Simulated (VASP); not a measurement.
# Mo24F in VASP: single point with PBE

Aim: the single point of Mo24F with PBE.

Program: VASP 6.6.1. These are calculated values, not measurements. Logs are shortened: lines on timing, memory, paths and dates and some standing lists are left out, and cuts for length are marked.

### 1 The cell of the first run

The cell holds a slab with vacuum, 25 atoms: a = 6.300 Å, b = 8.184 Å, c = 18.682 Å, α = 90.00°, β = 90.00°, γ = 54.74°.

### 2 Single point, PBE

Contents of INCAR:

```
ALGO = Normal ; EDIFF = 1E-7
ENCUT = 520 ; GGA = PE
ISIF = 2 ; ISMEAR = -1
LASPH = T ; LCHARG = F
LREAL = Auto ; LWAVE = F
NBANDS = 190 ; NELM = 100
PREC = Accurate ; SIGMA = 0.1
```

Contents of KPOINTS:

```
k-points
0
Gamma
  2 2 1
```

Contents of POSCAR:

```
Mo24F
1.0
    6.3000000000      0.0000000000      0.0000000000
    4.7250000000      6.6821590000      0.0000000000
    0.0000000000      0.0000000000     18.6821590000
Mo F
24 1
Direct
   -0.2500015339      0.3333353786      0.0535270040
    0.2499984661      0.3333353786      0.0535270040
   -0.2500030679      0.6666707572      0.0535270040
    0.2499969321      0.6666707572      0.0535270040
   -0.2500046018      1.0000061357      0.0535270040
    0.2499953982      1.0000061357      0.0535270040
    0.0126653919      0.0081710118      0.1635678189
    0.5265002004      0.0052378281      0.1723997746
    0.0134427775      0.3535683602      0.1696270758
    0.4810084191      0.3623379809      0.1757398596
   -0.0072860686      0.6753655518      0.1723623057
    0.5021745460      0.6801693884      0.1692684448
   -0.2422670859      0.3595095537      0.2862142432
    0.2642155523      0.3502311154      0.2977332545
   -0.2198259643      0.6935034021      0.2972408061
    0.2413603437      0.7060592243      0.2968447062
   -0.2381386007      1.0241001449      0.2929104714
    0.2464825798      1.0353988883      0.2873276049
   -0.0043201564      0.0243633832      0.4122971012
    0.5125564334      0.0021998878      0.4112265611
    0.0253819287      0.3515330898      0.4111730341
    0.5419984094      0.3348169357      0.4085127420
   -0.0324454694      0.6845093031      0.4232059046
    0.4889008670      0.6924708017      0.4138922059
    0.0297466849      0.5149832562      0.5044063697
```

Potentials or basis: VASP PAW PBE potentials, release 64 (Mo_sv, F).

Started as:

```
> cat potpaw_PBE.64/Mo_sv/POTCAR potpaw_PBE.64/F/POTCAR > POTCAR
> mpirun -np 1 vasp_std > vasp.out
```

OUTCAR:

```text
EDIFF = 1E-7
   ENCUT = 520
   GGA = PE
   ISIF = 2
   ISMEAR = -1
   LASPH = T
   LREAL = Auto
   NELM = 100
   PREC = Accurate

 ion  position               nearest neighbor table
   1  0.750  0.333  0.054-   6 2.73   5 2.73   3 2.73   4 2.73  10 2.77   9 2.79   7 2.99   2 3.15
                             2 3.15  12 3.17
   2  0.250  0.333  0.054-   9 2.58   5 2.73   6 2.73   4 2.73   3 2.73  10 2.79   8 3.13   1 3.15
                             1 3.15  11 3.19
   3  0.750  0.667  0.054-  12 2.63  11 2.72   5 2.73   6 2.73   1 2.73   2 2.73   9 3.02   4 3.15
                             4 3.15   8 3.18
   4  0.250  0.667  0.054-  12 2.72  11 2.73   6 2.73   5 2.73   2 2.73   1 2.73  10 3.06   7 3.07
                             3 3.15   3 3.15
   5  0.750  0.000  0.054-   8 2.62   7 2.66   2 2.73   1 2.73   3 2.73   4 2.73  11 3.10   6 3.15
                             6 3.15  10 3.33
   6  0.250  0.000  0.054-   7 2.52   1 2.73   2 2.73   4 2.73   3 2.73   8 2.84  12 3.04   5 3.15
                             5 3.15   9 3.21
   7  0.013  0.008  0.164-   6 2.52   5 2.66  12 2.68  11 2.80  18 2.82   9 2.83  17 2.85  10 2.91
                             1 2.99   4 3.07   8 3.08  16 3.21   8 3.23  13 3.28
   8  0.527  0.005  0.172-  11 2.60   5 2.62  18 2.70  17 2.75  12 2.75  10 2.77   9 2.82   6 2.84
                             7 3.08   2 3.13  15 3.13   3 3.18   7 3.23  14 3.29
   9  0.013  0.354  0.170-  11 2.56   2 2.58  13 2.69  12 2.75   1 2.79   8 2.82   7 2.83  14 2.86
[... 16 lines left out ...]
                            22 3.00  18 3.11  10 3.15  18 3.20  11 3.25  23 3.34
  18  0.246  0.035  0.287-  14 2.65  13 2.66   8 2.70  16 2.72  20 2.78   7 2.82  19 2.85  15 2.88
                             9 3.06  17 3.11  21 3.13  17 3.20  12 3.24  24 3.29
  19  0.996  0.024  0.412-  22 2.50  17 2.67  24 2.70  21 2.79  18 2.85  23 2.89  16 3.03  20 3.15
                            20 3.16  13 3.25
  20  0.513  0.002  0.411-  23 2.53  24 2.62  21 2.73  17 2.78  18 2.78  22 2.83  15 2.97  14 3.15
                            19 3.15  19 3.16
  21  0.025  0.352  0.411-  25 2.21  23 2.54  14 2.60  20 2.73  19 2.79  13 2.86  24 2.88  15 3.12
                            22 3.13  18 3.13  22 3.18
  22  0.542  0.335  0.409-  19 2.50  14 2.67  13 2.72  24 2.75  20 2.83  17 3.00  23 3.07  21 3.13
                            21 3.18  16 3.24
  23  0.968  0.685  0.423-  25 1.94  20 2.53  21 2.54  15 2.61  19 2.89  24 2.98  16 2.99  22 3.07
                            14 3.25  24 3.33  17 3.34
  24  0.489  0.692  0.414-  20 2.62  16 2.65  19 2.70  22 2.75  15 2.85  21 2.88  23 2.98  13 3.26
                            18 3.29  23 3.33
  25  0.030  0.515  0.504-  23 1.94  21 2.21

  LATTYP: Found a simple monoclinic cell.
 ALAT       =     6.3000000000
 B/A-ratio  =     2.9654220635
 C/A-ratio  =     1.0897247232
 COS(beta)  =    -0.2294157365

  Lattice vectors:

 A1 = (   6.3000000000,   0.0000000000,   0.0000000000)
 A2 = (   0.0000000000,   0.0000000000, -18.6821590000)
 A3 = (  -1.5750000000,   6.6821590000,   0.0000000000)

Analysis of symmetry for initial positions (statically):
=====================================================================
 Subroutine PRICEL returns:
 Original cell was already a primitive cell.

 Routine SETGRP: Setting up the symmetry group for a
 simple monoclinic supercell.

 Subroutine GETGRP returns: Found  1 space group operations
 (whereof  1 operations were pure point group operations)
 out of a pool of  4 trial point group operations.

The static configuration has the point symmetry C_1 .

Analysis of symmetry for dynamics (positions and initial velocities):
=====================================================================
 Subroutine PRICEL returns:
 Original cell was already a primitive cell.

 Routine SETGRP: Setting up the symmetry group for a
 simple monoclinic supercell.

 Subroutine GETGRP returns: Found  1 space group operations
 (whereof  1 operations were pure point group operations)
 out of a pool of  4 trial point group operations.

The dynamic configuration has the point symmetry C_1 .

 Subroutine INISYM returns: Found  1 space group operations
 (whereof  1 operations are pure point group operations),
 and found     1 'primitive' translations

----------------------------------------------------------------------------------------

                                     Primitive cell

  volume of cell :     786.4741

  direct lattice vectors                    reciprocal lattice vectors
     6.300000000  0.000000000  0.000000000     0.158730159 -0.112239173  0.000000000
     4.725000000  6.682159000  0.000000000     0.000000000  0.149652231  0.000000000
     0.000000000  0.000000000 18.682159000     0.000000000  0.000000000  0.053527004

  length of vectors
     6.300000000  8.183939999 18.682159000     0.194403949  0.149652231  0.053527004

  position of ions in fractional coordinates (direct lattice)
     0.749998466  0.333335379  0.053527004
     0.249998466  0.333335379  0.053527004
     0.749996932  0.666670757  0.053527004
     0.249996932  0.666670757  0.053527004
     0.749995398  0.000006136  0.053527004
     0.249995398  0.000006136  0.053527004
[... 17 lines left out ...]
     0.488900867  0.692470802  0.413892206
     0.029746685  0.514983256  0.504406370

  ion indices of the primitive-cell ions
   primitive index   ion index
                 1           1
                 2           2
                 3           3
                 4           4
                 5           5
                 6           6
[... 17 lines left out ...]
                24          24
                25          25

----------------------------------------------------------------------------------------

 KPOINTS: k-points

Automatic generation of k-mesh.
 Grid dimensions read from file:
 generate k-points for:    2    2    1

 Generating k-lattice:

  Cartesian coordinates                     Fractional coordinates (reciprocal lattice)
     0.079365079 -0.056119586  0.000000000     0.500000000 -0.000000000  0.000000000
     0.000000000  0.074826115  0.000000000     0.000000000  0.500000000  0.000000000
     0.000000000  0.000000000  0.053527004     0.000000000  0.000000000  1.000000000

  Length of vectors
     0.097201974  0.074826115  0.053527004

  Shift w.r.t. Gamma in fractional coordinates (k-lattice)
     0.000000000  0.000000000  0.000000000

 Subroutine IBZKPT returns following result:
 ===========================================

 Found      4 irreducible k-points:

 Following reciprocal coordinates:
            Coordinates               Weight
  0.000000  0.000000  0.000000      1.000000
  0.500000 -0.000000  0.000000      1.000000
  0.000000  0.500000  0.000000      1.000000
  0.500000  0.500000  0.000000      1.000000
   k-points           NKPTS =      4   k-points in BZ     NKDIM =      4   number of bands    NBANDS=    190
   number of dos      NEDOS =    301   number of ions     NIONS =     25
   total plane-waves  NPLWV = 430080
   dimension x,y,z NGX =    48 NGY =   64 NGZ =  140
   dimension x,y,z NGXF=    96 NGYF=  128 NGZF=  280
   ions per type =              24   1
   NGX,Y,Z   is equivalent  to a cutoff of  12.67, 13.00, 12.46 a.u.
   NGXF,Y,Z  is equivalent  to a cutoff of  25.33, 26.00, 24.92 a.u.
 SYSTEM =  unknown system
   PREC   = accura    normal or accurate (medium, high low for compatibility)
   ISTART =      0    job   : 0-new  1-cont  2-samecut
   ICHARG =      2    charge: 1-file 2-atom 10-const
   ISPIN  =      1    spin polarized calculation?
   LNONCOLLINEAR =      F non collinear calculations
   LSORBIT =      F    spin-orbit coupling
   LASPH  =      T    aspherical Exc in radial PAW
   ENCUT  =  520.0 eV  38.22 Ry    6.18 a.u.  11.71 15.22 34.74*2*pi/ulx,y,z
   NELM   =    100;   NELMIN=  2; NELMDL= -5     # of ELM steps
   EDIFF  = 0.1E-06   stopping-criterion for ELM
   LREAL  =      T    real-space projection
   EDIFFG = 0.1E-05   stopping-criterion for IOM
   NSW    =      0    number of steps for IOM
   IBRION =     -1    ionic relax: 0-MD 1-quasi-New 2-CG
   NFREE  =      0    steps in history (QN), initial steepest desc. (CG)
   ISIF   =      2    stress and relaxation
   ISYM   =      2    0-nonsym 1-usesym 2-fastsym
   POTIM  = 0.5000    time-step for ionic-motion
   TEBEG  =    0.0;   TEEND  =   0.0 temperature during run
   PSTRESS=    0.0 pullay stress
   NELECT =     343.0000    total number of electrons
   NUPDOWN=      -1.0000    fix difference up-down
   EMIN   =  10.00;   EMAX   =-10.00  energy-range for DOS
   EFERMI =   0.00;   METHOD = LEGACY
   ISMEAR =    -1;   SIGMA  =   0.10  broadening in eV -4-tet -1-fermi 0-gaus
   EFERMI_NEDOS =   21; number of points for ismear=-14 and -15
   IALGO  =     38    algorithm
   IMIX   =      4    mixing-type and parameters
     AMIX     =   0.40;   BMIX     =  1.00
     AMIX_MAG =   1.60;   BMIX_MAG =  1.00
  volume/ion in A,a.u.               =      31.46       212.30
  Fermi-wavevector in a.u.,A,eV,Ry     =   1.241494  2.346084 20.970770  1.541308
  Thomas-Fermi vector in A             =   2.375890
   LORBIT       =      0    0 simple, 1 ext, 2 COOP (PROOUT), +10 PAW based schemes
   GGA     = PE    functional components
   LHFCALC =     F    Hartree Fock is set to
   AEXX    =    0.0000 exact exchange contribution
   IVDW    =     0    specifies the selected vdW correction
   LEPSILON=     F    determine dielectric tensor
   LRPA    =     F    only Hartree local field effects (RPA)
 non-spin polarized calculation
  energy-cutoff  :      520.00
  volume of cell :      786.47
 maximum number of plane-waves:     21218
 NGX is ok and might be reduce to    48
   NGX = 23   NGY = 31   NGZ = 69

 number of electron     343.0000018 magnetization

 Free energy of the ion-electron system (eV)
  ---------------------------------------------------
  ext. energy  EPLUGINS =         0.00000000
  ---------------------------------------------------
  free energy    TOTEN  =      -252.41547918 eV

  energy without entropy =     -251.64414996  energy(sigma->0) =     -252.02981457

 E-fermi :   3.7836     XC(G=0):  -7.5827

 val. band max:        3.7545389417   @ k =   0.0000   0.5000   0.0000
 cond. band min:       3.8039717231   @ k =   0.0000   0.0000   0.0000
 fundamental gap:      0.0494327814
 Fermi energy:         3.7836327939

 k-point     1 :       0.0000    0.0000    0.0000
  band No.  band energies     occupation
      1     -57.5274      2.00000
      2     -57.4729      2.00000
      3     -57.3953      2.00000
      4     -57.3551      2.00000
      5     -57.3446      2.00000
      6     -57.3261      2.00000
[... 175 lines left out ...]
    182       4.6846      0.00024
    183       4.7595      0.00012

 k-point     2 :       0.5000   -0.0000    0.0000
  band No.  band energies     occupation
      1     -57.4772      2.00000
      2     -57.4304      2.00000
      3     -57.4260      2.00000
      4     -57.3890      2.00000
      5     -57.3737      2.00000
      6     -57.3564      2.00000
[... 175 lines left out ...]
    182       4.6411      0.00038
    183       4.6820      0.00025

 k-point     3 :       0.0000    0.5000    0.0000
  band No.  band energies     occupation
      1     -57.4814      2.00000
      2     -57.4618      2.00000
      3     -57.4418      2.00000
      4     -57.3764      2.00000
      5     -57.3428      2.00000
      6     -57.3355      2.00000
[... 175 lines left out ...]
    182       4.3010      0.01127
    183       4.3523      0.00676

 k-point     4 :       0.5000    0.5000    0.0000
  band No.  band energies     occupation
      1     -57.4935      2.00000
      2     -57.4535      2.00000
      3     -57.4299      2.00000
      4     -57.3696      2.00000
      5     -57.3622      2.00000
      6     -57.3449      2.00000
[... 175 lines left out ...]
    182       4.3175      0.00956
    183       4.3754      0.00537
 [bands above 183 left out]

------------------------ aborting loop because EDIFF is reached ----------------------------------------

  FORCE on cell =-STRESS in cart. coord.  units (eV):
  Direction    XX          YY          ZZ          XY          YZ          ZX
  --------------------------------------------------------------------------------------
  -------------------------------------------------------------------------------------
  Total      -15.2239748    -14.5999061     -7.5491290     -3.3131718     -5.2392641     -3.5128976
  in kB      -31.0137457    -29.7424148    -15.3788199     -6.7494770    -10.6732445     -7.1563513
  external PRESSURE =     -25.3783268 kB  Pullay stress =       0.0000000 kB

 VOLUME and BASIS-vectors are now :
 -----------------------------------------------------------------------------
  energy-cutoff  :      520.00
  volume of cell :      786.47
      direct lattice vectors                 reciprocal lattice vectors
     6.300000000  0.000000000  0.000000000     0.158730159 -0.112239173  0.000000000
     4.725000000  6.682159000  0.000000000     0.000000000  0.149652231  0.000000000
     0.000000000  0.000000000 18.682159000     0.000000000  0.000000000  0.053527004

 POSITION                                       TOTAL-FORCE (eV/Angst)
 -----------------------------------------------------------------------------------
      6.30000      2.22740      1.00000         0.020027      0.521323      0.449348
      3.15000      2.22740      1.00000         0.129535      0.226948      0.402644
      7.87500      4.45480      1.00000         0.084783      0.173523      0.055547
      4.72500      4.45480      1.00000         0.180607      0.053156      0.213279
      4.72500      0.00004      1.00000         0.255456      0.228028      0.141605
      1.57500      0.00004      1.00000         0.214525      0.221485     -0.191263
[... 17 lines left out ...]
      6.35200      4.62720      7.73240        -0.380389      0.034471     -1.351766
      2.62070      3.44120      9.42340        -0.388274     -0.976044      1.559512
 -----------------------------------------------------------------------------------
    total drift:                                0.002534     -0.003300      0.000125

  FREE ENERGIE OF THE ION-ELECTRON SYSTEM (eV)
  ---------------------------------------------------
  free  energy   TOTEN  =      -252.4154791798 eV

  energy  without entropy=     -251.6441499573  energy(sigma->0) =     -252.02981457
```

It took 43 min on 1 thread of Intel Xeon Platinum 8259CL at 2.50GHz (Skylake/Cascade Lake), shared host; peak memory 1.1 GiB.

What came out:

| Item | Value |
| --- | --- |
| Free energy | -252.4155 eV |
| Largest force | 3.431 eV/Å |
| Band gap on the k mesh | zero (an odd number of electrons rules out a gap without spin polarisation) |

Forces in eV/Å, atoms in the order of the input:
```
Mo   0.020  0.521  0.449
Mo   0.130  0.227  0.403
Mo   0.085  0.174  0.056
Mo   0.181  0.053  0.213
Mo   0.255  0.228  0.142
Mo   0.215  0.221 -0.191
Mo  -0.140  0.502  1.052
Mo  -1.236  0.911 -0.483
Mo  -1.414 -1.001 -0.248
Mo   1.412 -1.132 -1.086
Mo   1.758  0.591 -0.513
Mo  -0.109  0.044  0.178
Mo  -0.127 -0.062  1.725
Mo   0.040  0.827 -0.206
Mo  -2.567 -0.676 -0.017
Mo   0.988 -1.045 -0.077
Mo   0.010 -0.248  0.209
Mo  -0.015 -1.164  1.410
Mo   0.488 -0.284 -0.602
Mo   0.069  0.615 -0.593
Mo  -1.134 -0.717 -0.061
Mo  -0.461  0.491 -0.259
Mo   2.319  1.865 -1.706
Mo  -0.380  0.034 -1.352
F   -0.388 -0.976  1.560
```

Caveat: the k points lie up to 0.51 Å⁻¹ apart, too coarse for converged energies and pressures of a metal; the atoms stand as in a frame of molecular dynamics; there is no dipole correction, which matters where the two faces differ.

The gap in the log of VASP goes by the Fermi energy; the results here count the filled bands.